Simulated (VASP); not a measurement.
Input:

```yaml
crystal:
  lattice:
    - [3.13268, 0.00000, 0.00000]
    - [-1.56634, 2.71298, 0.00000]
    - [0.00000, 0.00000, 3.47921]
  atoms:
    - { symbol: Hf, position: [0.99520, 0.00488, 0.99258] }
    - { symbol: B, position: [0.34124, 0.65186, 0.51057] }
    - { symbol: B, position: [0.66356, 0.34326, 0.49685] }
```

These are PBE GGA, VASP's PBE PAW potentials (set 64) (plane waves; VASP) values and carry that method's errors. Settings: 400 eV cut-off, 10×10×8 Γ-centred mesh, Fermi-Dirac smearing of 0.050 eV, potentials Hf_pv B.

At this cut-off the stress carries a Pulay error, which pulls relaxed volumes low.

Which forces act on the atoms, in eV/Å?

| atom | Fx | Fy | Fz |
|---|---|---|---|
| Hf1 | 0.447 | -0.271 | 0.609 |
| B2 | -1.363 | 1.044 | -0.583 |
| B3 | 0.915 | -0.773 | -0.026 |

Give the stress tensor in GPa (positive for a compressed cell).

```
 3.86  -0.21   0.39
-0.21   4.33  -0.30
 0.39  -0.30   2.44
```
The pressure is its mean diagonal, 3.54 GPa.

The structure comes from a computed database's HfB2 entry; how it stands against other phases isn't given here. The cell was not relaxed at this level, atoms are displaced from their ideal sites.
